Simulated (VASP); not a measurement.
Output of a VASP run:

File OUTCAR:
```
 ion  position               nearest neighbor table
   1  0.500  0.000  0.940-   3 1.77   5 1.90   6 1.90   7 1.90   8 1.90   3 2.15
   2  0.000  0.500  0.060-   4 1.77   5 1.90   6 1.90   7 1.90   8 1.90   4 2.15
   3  0.500  0.000  0.488-   1 1.77   1 2.15
   4  0.000  0.500  0.512-   2 1.77   2 2.15
   5  0.250  0.250  0.000-   1 1.90   2 1.90
   6  0.250  0.750  0.000-   1 1.90   2 1.90
   7  0.750  0.750  0.000-   1 1.90   2 1.90
   8  0.750  0.250  0.000-   1 1.90   2 1.90
  LATTYP: Found a simple tetragonal cell.
 ALAT       =     5.3347813486
 C/A-ratio  =     0.7347267439
 Subroutine PRICEL returns:
 Original cell was already a primitive cell.
 Subroutine GETGRP returns: Found 16 space group operations
The static configuration has the point symmetry D_2d.
 The point group associated with its full space group is D_4h.
The dynamic configuration has the point symmetry D_2d.
 Subroutine INISYM returns: Found 16 space group operations
 Subroutine IBZKPT returns following result:
 Found     18 irreducible k-points:

 Following reciprocal coordinates:
            Coordinates               Weight
  0.000000  0.000000  0.000000      1.000000
  0.250000  0.000000  0.000000      4.000000
  0.500000  0.000000  0.000000      2.000000
  0.250000  0.250000  0.000000      4.000000
  0.500000  0.250000  0.000000      4.000000
  0.500000  0.500000  0.000000      1.000000
  0.000000  0.000000  0.200000      2.000000
  0.250000  0.000000  0.200000      8.000000
  0.500000  0.000000  0.200000      4.000000
  0.250000  0.250000  0.200000      8.000000
  0.500000  0.250000  0.200000      8.000000
  0.500000  0.500000  0.200000      2.000000
  0.000000  0.000000  0.400000      2.000000
  0.250000  0.000000  0.400000      8.000000
  0.500000  0.000000  0.400000      4.000000
  0.250000  0.250000  0.400000      8.000000
  0.500000  0.250000  0.400000      8.000000
  0.500000  0.500000  0.400000      2.000000
   k-points           NKPTS =     18   k-points in BZ     NKDIM =     18   number of bands    NBANDS=     38
   number of dos      NEDOS =    301   number of ions     NIONS =      8
   total plane-waves  NPLWV =  48000
   dimension x,y,z NGX =    40 NGY =   40 NGZ =   30
   dimension x,y,z NGXF=    80 NGYF=   80 NGZF=   60
   ions per type =               2   6
   PREC   = accura    normal or accurate (medium, high low for compatibility)
   ISTART =      0    job   : 0-new  1-cont  2-samecut
   ICHARG =      2    charge: 1-file 2-atom 10-const
   ISPIN  =      1    spin polarized calculation?
   LNONCOLLINEAR =      F non collinear calculations
   LSORBIT =      F    spin-orbit coupling
   INIWAV =      1    electr: 0-lowe 1-rand  2-diag
   ENCUT  =  520.0 eV  38.22 Ry    6.18 a.u.   9.92  9.92  7.29*2*pi/ulx,y,z
   NELM   =    100;   NELMIN=  2; NELMDL= -5     # of ELM steps
   EDIFF  = 0.1E-05   stopping-criterion for ELM
   LREAL  =      F    real-space projection
   NLSPLINE    = F    spline interpolate recip. space projectors
   LMAXMIX     =    6 max onsite mixed and CHGCAR
   VOSKOWN=      0    Vosko Wilk Nusair interpolation
   EDIFFG = -.2E-01   stopping-criterion for IOM
   NSW    =     60    number of steps for IOM
   NBLOCK =      1;   KBLOCK =     60    inner block; outer block
   IBRION =      2    ionic relax: 0-MD 1-quasi-New 2-CG
   NFREE  =      1    steps in history (QN), initial steepest desc. (CG)
   ISIF   =      3    stress and relaxation
   ISYM   =      2    0-nonsym 1-usesym 2-fastsym
   TEIN   =    0.0    initial temperature
   TEBEG  =    0.0;   TEEND  =   0.0 temperature during run
   SMASS  =  -3.00    Nose mass-parameter (am)
   PSTRESS=    0.0 pullay stress
   NELECT =      64.0000    total number of electrons
   EFERMI =   0.00;   METHOD = LEGACY
   ISMEAR =     0;   SIGMA  =   0.05  broadening in eV -4-tet -1-fermi 0-gaus
   IALGO  =     38    algorithm
   LDIAG  =      T    sub-space diagonalisation (order eigenvalues)
   IMIX   =      4    mixing-type and parameters
     AMIX     =   0.40;   BMIX     =  1.00
...
```

OSZICAR:
```
       N       E                     dE             d eps       ncg     rms          rms(c)
DAV:   1     0.694349622582E+03    0.69435E+03   -0.37898E+04  1488   0.174E+03
DAV:   2    -0.411670212475E+02   -0.73552E+03   -0.71173E+03  1630   0.498E+02
DAV:   3    -0.918643164711E+02   -0.50697E+02   -0.50242E+02  1582   0.135E+02
DAV:   4    -0.929214222524E+02   -0.10571E+01   -0.10535E+01  1568   0.208E+01
DAV:   5    -0.929455740017E+02   -0.24152E-01   -0.24142E-01  1528   0.303E+00    0.731E+01
DAV:   6    -0.771277721647E+02    0.15818E+02   -0.84204E+01  1582   0.609E+01    0.200E+01
DAV:   7    -0.764880313676E+02    0.63974E+00   -0.96555E+00  1458   0.196E+01    0.175E+01
DAV:   8    -0.761237758481E+02    0.36426E+00   -0.16789E+00  1580   0.103E+01    0.257E+00
DAV:   9    -0.760879556929E+02    0.35820E-01   -0.13410E-01  1604   0.284E+00    0.486E-01
DAV:  10    -0.760875196610E+02    0.43603E-03   -0.93924E-03  1674   0.708E-01    0.191E-01
DAV:  11    -0.760880265735E+02   -0.50691E-03   -0.13064E-03  1660   0.218E-01    0.410E-02
DAV:  12    -0.760881592437E+02   -0.13267E-03   -0.14344E-04  1642   0.627E-02    0.330E-02
DAV:  13    -0.760882073674E+02   -0.48124E-04   -0.10107E-04  1508   0.663E-02    0.159E-02
DAV:  14    -0.760882066567E+02    0.71068E-06   -0.10246E-05  1466   0.216E-02    0.427E-03
DAV:  15    -0.760882079499E+02   -0.12932E-05   -0.28529E-06  1156   0.924E-03    0.269E-03
DAV:  16    -0.760882080562E+02   -0.10632E-06   -0.40291E-07   798   0.510E-03
   1 F= -.76088208E+02 E0= -.76088208E+02  d E =-.760882E+02
       N       E                     dE             d eps       ncg     rms          rms(c)
DAV:   1    -0.760880115518E+02    0.19640E-03   -0.17351E-02  1568   0.151E+00    0.133E-01
DAV:   2    -0.760882599069E+02   -0.24836E-03   -0.36281E-03  1380   0.351E-01    0.764E-02
DAV:   3    -0.760882509919E+02    0.89151E-05   -0.74834E-05  1538   0.643E-02    0.336E-02
DAV:   4    -0.760882459187E+02    0.50732E-05   -0.12839E-05  1516   0.241E-02    0.368E-03
DAV:   5    -0.760882456890E+02    0.22973E-06   -0.20513E-06  1078   0.109E-02
   2 F= -.76088246E+02 E0= -.76088246E+02  d E =-.376327E-04
       N       E                     dE             d eps       ncg     rms          rms(c)
DAV:   1    -0.760882334652E+02    0.12454E-04   -0.14019E-03  1560   0.428E-01    0.381E-02
DAV:   2    -0.760882536984E+02   -0.20233E-04   -0.29353E-04  1392   0.100E-01    0.215E-02
DAV:   3    -0.760882530833E+02    0.61514E-06   -0.61529E-06  1530   0.186E-02
   3 F= -.76088253E+02 E0= -.76088253E+02  d E =-.450270E-04
       N       E                     dE             d eps       ncg     rms          rms(c)
DAV:   1    -0.760883103120E+02   -0.56614E-04   -0.38324E-03  1400   0.653E-01    0.501E-02
DAV:   2    -0.760883112080E+02   -0.89599E-06   -0.62727E-04  1380   0.164E-01    0.272E-02
DAV:   3    -0.760883011925E+02    0.10015E-04   -0.29173E-05  1500   0.344E-02    0.128E-02
DAV:   4    -0.760882969389E+02    0.42537E-05   -0.70003E-06  1434   0.201E-02    0.899E-03
DAV:   5    -0.760882966733E+02    0.26559E-06   -0.96330E-07   768   0.798E-03
   4 F= -.76088297E+02 E0= -.76088297E+02  d E =-.435900E-04
```

OUTCAR:
```
------------------------ aborting loop because EDIFF is reached ----------------------------------------
  FORCE on cell =-STRESS in cart. coord.  units (eV):
  Direction    XX          YY          ZZ          XY          YZ          ZX
  --------------------------------------------------------------------------------------
  Total        0.0142327      0.0142327     -0.1298360      0.0000000      0.0000000      0.0000000
  in kB        0.2044225      0.2044225     -1.8648213      0.0000000      0.0000000      0.0000000
  external PRESSURE =      -0.4853255 kB  Pullay stress =       0.0000000 kB
  volume of cell :      111.55
      direct lattice vectors                 reciprocal lattice vectors
     5.335722390  0.000000000  0.000000000     0.187416047  0.000000000  0.000000000
     0.000000000  5.335722390  0.000000000     0.000000000  0.187416047  0.000000000
    -0.000000000  0.000000000  3.918159795    -0.000000000  0.000000000  0.255221852
  FREE ENERGIE OF THE ION-ELECTRON SYSTEM (eV)
  ---------------------------------------------------
  free  energy   TOTEN  =       -76.0882966733 eV

  energy  without entropy=      -76.0882966733  energy(sigma->0) =      -76.08829667

 reached required accuracy - stopping structural energy minimisation
```
(Selected blocks of OUTCAR.)

**POSCAR**
```
WO3
1
    5.3347813486     0.0000000000     0.0000000000
    0.0000000000     5.3347813486    -0.0000000000
   -0.0000000000     0.0000000000     3.9196065298
W O
2 6
Direct
  0.5000000000   1.0000000000   0.9395648363
  1.0000000000   0.5000000000   0.0604351637
  0.5000000000   0.0000000000   0.4879437895
  0.0000000000   0.5000000000   0.5120562105
  0.2500000000   0.2500000000   0.0000000000
  0.2500000000   0.7500000000   0.0000000000
  0.7500000000   0.7500000000   0.0000000000
  0.7500000000   0.2500000000   0.0000000000
```

**Question.** Write an INCAR and KPOINTS that could have produced this output.

**Answer.** One answer among several that fit: the input of the run itself, PBEsol GGA, plane waves, VASP's PBE PAW potentials (set 64).

**INCAR**
```
! general
SYSTEM  = WO3
PREC    = Accurate
ENCUT   = 520
LREAL   = .FALSE.   ! projection in real space or not
LASPH   = .TRUE.

! electronic loop
EDIFF   = 1E-6   ! SCF stop (eV)
NELM    = 100   ! most electronic steps
ALGO    = Normal   ! blocked Davidson
LMAXMIX = 6   ! l cut-off of mixed one-centre charges

! smearing
ISMEAR  = 0
SIGMA   = 0.05   ! width (eV)

! functional
GGA     = PS

! ions
IBRION  = 2
NSW     = 60   ! most ionic steps
ISIF    = 3
EDIFFG  = -0.02   ! ionic stop

! output
LWAVE   = .FALSE.
LCHARG  = .FALSE.
```

### KPOINTS
```
Automatic mesh
0
Gamma
4 4 5
0 0 0
```

POTCAR, in this order: W_sv O (PBE.64 set). Program: vasp_std.

The structure comes from a computed database's WO3 entry (P4/nmm); how it stands against other phases isn't given here. This run relaxes it. Symmetry was kept, so distortions that lower it aren't found. The start is the result of an earlier pass.
